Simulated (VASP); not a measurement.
Given:

```
F
1.0
   -1.36172     1.36172     1.36172
    1.36172    -1.36172     1.36172
    1.36172     1.36172    -1.36172
F
1
Direct
  0.00000   0.00000   0.00000
```

All values below come from PBEsol GGA, VASP's PBE PAW potentials (set 64) (plane waves; VASP). Run with 520 eV cut-off, 12×12×12 Γ-centred mesh, Gaussian smearing of 0.050 eV, potentials F.

Energy and stress use the plane-wave basis of the starting cell.

Task: The ions, cell shape and volume are relaxed. Give the cell that the relaxation ends in.

Result: 
```
F
1.0
   -1.31440     1.31440     1.31440
    1.31440    -1.31440     1.31440
    1.31440     1.31440    -1.31440
F
1
Cartesian
  0.00000   2.62881   0.00000
```
Space group Im-3m (229), at a tolerance of 0.03 Å.

Task: How do energy and volume change from the first to the last step?

Result: The energy (σ→0) changes by -22.3 meV/atom and the volume by -10.1 %, in 4 ionic steps.

The structure was generated: F was put into the bcc type (Im-3m), which need not be its known phase. This run relaxes it without spin polarisation, so a magnetic state, which could have another volume, wasn't tried. Symmetry was kept, so distortions that lower it aren't found.
